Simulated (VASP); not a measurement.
Output of a VASP run:

File OSZICAR:
```
...
DAV:   2    -0.114471136917E+02   -0.68939E+02   -0.65103E+02   472   0.142E+02
DAV:   3    -0.166820820366E+02   -0.52350E+01   -0.52203E+01   428   0.466E+01
DAV:   4    -0.167439434365E+02   -0.61861E-01   -0.61841E-01   416   0.607E+00
DAV:   5    -0.167446596273E+02   -0.71619E-03   -0.71616E-03   420   0.666E-01    0.415E+00
DAV:   6    -0.161108910033E+02    0.63377E+00   -0.11051E+00   356   0.514E+00    0.256E+00
DAV:   7    -0.160269798690E+02    0.83911E-01   -0.37848E-01   392   0.307E+00    0.126E+00
DAV:   8    -0.160302056715E+02   -0.32258E-02   -0.11595E-02   384   0.769E-01    0.221E-01
DAV:   9    -0.160301766982E+02    0.28973E-04   -0.16643E-04   412   0.976E-02    0.147E-01
DAV:  10    -0.160304765624E+02   -0.29986E-03   -0.76898E-04   368   0.160E-01    0.617E-02
DAV:  11    -0.160304515182E+02    0.25044E-04   -0.70131E-05   408   0.435E-02    0.182E-02
DAV:  12    -0.160304530689E+02   -0.15507E-05   -0.95511E-06   384   0.177E-02    0.448E-03
DAV:  13    -0.160304531976E+02   -0.12871E-06   -0.24245E-07   272   0.323E-03
   1 F= -.16030453E+02 E0= -.16030453E+02  d E =-.160305E+02
       N       E                     dE             d eps       ncg     rms          rms(c)
DAV:   1    -0.160307506212E+02   -0.29755E-03   -0.78178E-03   352   0.566E-01    0.375E-02
DAV:   2    -0.160307706856E+02   -0.20064E-04   -0.40627E-04   404   0.129E-01    0.144E-02
DAV:   3    -0.160307655787E+02    0.51069E-05   -0.78169E-06   392   0.192E-02    0.922E-03
DAV:   4    -0.160307636223E+02    0.19564E-05   -0.43700E-06   388   0.132E-02    0.347E-03
DAV:   5    -0.160307636594E+02   -0.37081E-07   -0.52394E-07   204   0.480E-03
   2 F= -.16030764E+02 E0= -.16030764E+02  d E =-.310462E-03
       N       E                     dE             d eps       ncg     rms          rms(c)
DAV:   1    -0.160310144818E+02   -0.25086E-03   -0.49581E-02   344   0.143E+00    0.958E-02
DAV:   2    -0.160311380478E+02   -0.12357E-03   -0.25793E-03   396   0.324E-01    0.365E-02
DAV:   3    -0.160311051115E+02    0.32936E-04   -0.50696E-05   392   0.487E-02    0.231E-02
DAV:   4    -0.160310921649E+02    0.12947E-04   -0.27346E-05   404   0.331E-02    0.879E-03
DAV:   5    -0.160310921177E+02    0.47229E-07   -0.37034E-06   376   0.121E-02
   3 F= -.16031092E+02 E0= -.16031092E+02  d E =-.638920E-03
       N       E                     dE             d eps       ncg     rms          rms(c)
DAV:   1    -0.160314316182E+02   -0.33945E-03   -0.74250E-03   364   0.527E-01    0.442E-02
DAV:   2    -0.160313468848E+02    0.84733E-04   -0.16419E-04   380   0.924E-02    0.241E-02
DAV:   3    -0.160313024993E+02    0.44385E-04   -0.84187E-05   392   0.586E-02    0.472E-03
DAV:   4    -0.160313024693E+02    0.30025E-07   -0.72831E-06   388   0.169E-02
   4 F= -.16031302E+02 E0= -.16031302E+02  d E =-.210352E-03
       N       E                     dE             d eps       ncg     rms          rms(c)
DAV:   1    -0.160327516534E+02   -0.14492E-02   -0.66757E-02   356   0.158E+00    0.132E-01
DAV:   2    -0.160319871457E+02    0.76451E-03   -0.14598E-03   388   0.276E-01    0.730E-02
DAV:   3    -0.160315887923E+02    0.39835E-03   -0.77265E-04   388   0.177E-01    0.141E-02
DAV:   4    -0.160315900659E+02   -0.12736E-05   -0.64559E-05   392   0.504E-02    0.117E-02
DAV:   5    -0.160315896887E+02    0.37715E-06   -0.22216E-06   344   0.959E-03
   5 F= -.16031590E+02 E0= -.16031590E+02  d E =-.497571E-03
```

OUTCAR:
```
------------------------ aborting loop because EDIFF is reached ----------------------------------------
  FORCE on cell =-STRESS in cart. coord.  units (eV):
  Direction    XX          YY          ZZ          XY          YZ          ZX
  --------------------------------------------------------------------------------------
  Total       -0.0070947     -0.0070947     -0.0180977      0.0000000      0.0000000      0.0000000
  in kB       -0.1086516     -0.1086516     -0.2771553      0.0000000      0.0000000      0.0000000
  external PRESSURE =      -0.1648195 kB  Pullay stress =       0.0000000 kB
  volume of cell :      104.62
      direct lattice vectors                 reciprocal lattice vectors
     4.219398597 -0.000000000  0.000000000     0.237000600  0.136832355 -0.000000000
    -2.109699299  3.654106515  0.000000000     0.000000000  0.273664710 -0.000000000
     0.000000000 -0.000000000  6.785456248     0.000000000  0.000000000  0.147374025
 POSITION                                       TOTAL-FORCE (eV/Angst)
 -----------------------------------------------------------------------------------
     -0.00000      2.43607      6.76967        -0.000000      0.000000     -0.000614
      2.10970      1.21803      3.37694        -0.000000      0.000000     -0.000614
     -0.00000      2.43607      2.56034        -0.000000     -0.000000      0.000614
      2.10970      1.21803      5.95306         0.000000      0.000000      0.000614
 -----------------------------------------------------------------------------------
    total drift:                               -0.000750      0.000433     -0.000349
  FREE ENERGIE OF THE ION-ELECTRON SYSTEM (eV)
  ---------------------------------------------------
  free  energy   TOTEN  =       -16.0315896887 eV

  energy  without entropy=      -16.0315896887  energy(sigma->0) =      -16.03158969

 reached required accuracy - stopping structural energy minimisation
```
(Selected blocks of OUTCAR.)

### POSCAR
```
MgSe
1
    4.2066143681    -0.0000000000    -0.0000000000
   -2.1033071841     3.6430350468     0.0000000000
   -0.0000000000     0.0000000000     6.8293177176
Mg Se
2 2
Direct
  0.3333330000   0.6666670000   0.9993367059
  0.6666670000   0.3333330000   0.4993367059
  0.3333330000   0.6666670000   0.3756632941
  0.6666670000   0.3333330000   0.8756632941
```

Problem. Reconstruct the remaining input files.

Solution. This is not unique; one that fits is the input of the run itself, PBEsol GGA, plane waves, VASP's PBE PAW potentials (set 64).

### INCAR
```
SYSTEM = MgSe
PREC = Accurate
ENCUT = 400
EDIFF = 1E-6
NELM = 100
ALGO = Normal
LREAL = .FALSE.
LASPH = .TRUE.
ISMEAR = 0
SIGMA = 0.05
GGA = PS
LMAXMIX = 4
LWAVE = .FALSE.
LCHARG = .FALSE.
IBRION = 2
ISIF = 3
NSW = 60
EDIFFG = -0.02
```

KPOINTS:
```
Automatic mesh
0
Gamma
6 6 3
0 0 0
```

POTCAR, in this order: Mg Se (PBE.64 set). Program: vasp_std.

The structure was generated: MgSe was put into the wurtzite type (P6_3mc), which need not be its known phase. This run relaxes it. Symmetry was kept, so distortions that lower it aren't found. The start is the result of an earlier pass.
